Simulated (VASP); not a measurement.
A run of VASP 6.6.1 is set up as follows.

File INCAR:

```
SYSTEM = Ni5C2
PREC     = Accurate       ! precision mode
ENCUT    = 520            ! plane-wave cutoff, eV
EDIFF    = 1E-7           ! SCF threshold, eV
ISMEAR   = -1             ! smearing method
SIGMA    = 0.05           ! smearing width, eV
LREAL    = .False.        ! projectors in reciprocal space
LASPH    = .True.         ! aspherical terms in the spheres
NELM     = 150            ! most SCF steps
ALGO     = Normal         ! electronic algorithm
ISIF     = 2              ! what is computed and relaxed
LWAVE    = .False.        ! write WAVECAR
LCHARG   = .True.         ! write CHGCAR
ISPIN    = 2              ! spin polarisation
MAGMOM   = 1 1 1 1 1 0 0  ! initial moments
LORBIT   = 11             ! projections on sites
LMAXMIX  = 4              ! l up to which the mixer works
GGA      = BO             ! functional
LUSE_VDW = .True.       
AGGAC    = 0.0          
PARAM1   = 0.1833333333 
PARAM2   = 0.22         
LELF     = .True.         ! ELF
LVHAR    = .True.       
LVACPOTAV= .True.
```

Contents of KPOINTS:

```
regular mesh
0
Gamma
  12 12 1
  0 0 0
```

File POSCAR:

```
Ni5C2
1.0
    2.4920000000      0.0000000000      0.0000000000
   -1.2460000000      2.1581353062      0.0000000000
    0.0000000000      0.0000000000     23.4860000000
Ni C
5 2
Direct
    0.0000000000      0.0000000000      0.2767606234
    0.3333333333      0.6666666667      0.3633654092
    0.6666666667      0.3333333333      0.4499701950
    0.0000000000      0.0000000000      0.5365749808
    0.3333333333      0.6666666667      0.6231797667
    0.3333333333      0.6666666667      0.7232393766
    0.6666666667      0.3333333333      0.7232393766
```

Potentials or basis: VASP PAW PBE potentials, release 64 (Ni, C).

Run with:

```bash
$ cat potpaw_PBE.64/Ni/POTCAR potpaw_PBE.64/C/POTCAR > POTCAR
$ mpirun -np 1 vasp_std > vasp.out
```

(1) What does it give for the net moment?

(2) Estimate the site moments.

## Answers

(1) 3.14 μB per cell.

(2) Ni +0.65, +0.67, +0.64, +0.58; C -0.01, +0.02 μB.

Cost: the optB88-vdW single point behind this (7 atoms in its input) took 16 min of wall time on one MPI rank of Intel Xeon 6975P-C (Granite Rapids). The host was shared with other jobs.
